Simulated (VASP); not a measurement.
Method: PBE GGA, VASP's PBE PAW potentials (set 64) (plane waves; VASP).

The input files of a VASP run:

INCAR:
```
# general
SYSTEM  = ErN
PREC    = Accurate
ENCUT   = 800
LREAL   = .FALSE.
LASPH   = .TRUE.

# electronic loop
EDIFF   = 1E-6
NELM    = 100
ALGO    = Normal
LMAXMIX = 6

# smearing
ISMEAR  = 0
SIGMA   = 0.05

# functional
GGA     = PE

# ions
ISIF    = 2

# output
LWAVE   = .FALSE.
LCHARG  = .FALSE.
```

KPOINTS:
```
Automatic mesh
0
Gamma
9 9 9
0 0 0
```

### POSCAR
```
ErN
1
    0.0000000000     2.4088000000     2.4088000000
    2.4088000000     0.0000000000     2.4088000000
    2.4088000000     2.4088000000     0.0000000000
Er N
1 1
Direct
  0.0000000000   0.0000000000   0.0000000000
  0.5000000000   0.5000000000   0.5000000000
```

POTCAR, in this order: Er_3 N (PBE.64 set). Program: vasp_std.

What VASP printed:

**OSZICAR**
```
       N       E                     dE             d eps       ncg     rms          rms(c)
DAV:   1     0.637432901656E+02    0.63743E+02   -0.86031E+03  1050   0.189E+03
DAV:   2    -0.125595475249E+02   -0.76303E+02   -0.70303E+02  1259   0.470E+02
DAV:   3    -0.185725073440E+02   -0.60130E+01   -0.59199E+01  1330   0.120E+02
DAV:   4    -0.186729440351E+02   -0.10044E+00   -0.10023E+00  1246   0.106E+01
DAV:   5    -0.186740712545E+02   -0.11272E-02   -0.11255E-02  1263   0.981E-01    0.283E+01
DAV:   6    -0.165181608192E+02    0.21559E+01   -0.16837E+01  1436   0.376E+01    0.249E+01
DAV:   7    -0.164004855059E+02    0.11768E+00   -0.92680E-01  1435   0.931E+00    0.163E+01
DAV:   8    -0.164040950887E+02   -0.36096E-02   -0.61179E-02  1245   0.440E+00    0.329E+00
DAV:   9    -0.164028120788E+02    0.12830E-02   -0.29210E-03  1278   0.793E-01    0.523E-01
DAV:  10    -0.164029778310E+02   -0.16575E-03   -0.31824E-04  1177   0.212E-01    0.115E-01
DAV:  11    -0.164029767497E+02    0.10813E-05   -0.11440E-05  1022   0.408E-02    0.149E-02
DAV:  12    -0.164029768056E+02   -0.55949E-07   -0.28892E-06  1054   0.237E-02
   1 F= -.16402977E+02 E0= -.16402961E+02  d E =-.323574E-04
```

### OUTCAR
```
------------------------ aborting loop because EDIFF is reached ----------------------------------------
  FORCE on cell =-STRESS in cart. coord.  units (eV):
  Direction    XX          YY          ZZ          XY          YZ          ZX
  --------------------------------------------------------------------------------------
  Total        0.5106336      0.5106336      0.5106336      0.0000000      0.0000000     -0.0000000
  in kB       29.2676441     29.2676441     29.2676441      0.0000000      0.0000000     -0.0000000
  external PRESSURE =      29.2676441 kB  Pullay stress =       0.0000000 kB
  volume of cell :       27.95
      direct lattice vectors                 reciprocal lattice vectors
     0.000000000  2.408800000  2.408800000    -0.207572235  0.207572235  0.207572235
     2.408800000  0.000000000  2.408800000     0.207572235 -0.207572235  0.207572235
     2.408800000  2.408800000  0.000000000     0.207572235  0.207572235 -0.207572235
  FREE ENERGIE OF THE ION-ELECTRON SYSTEM (eV)
  ---------------------------------------------------
  free  energy   TOTEN  =       -16.4029768056 eV

  energy  without entropy=      -16.4029444482  energy(sigma->0) =      -16.40296063
```
(Selected blocks of OUTCAR.)

The 4f electrons are frozen in the core of the lanthanide potential, so 4f levels, which can set the real gap, and their magnetism are missing.

The structure comes from a computed database's ErN entry (Fm-3m); how it stands against other phases isn't given here. The cell was not relaxed at this level. The run is one of a series of settings (ENCUT = 800 against the base run), some of them coarse on purpose.
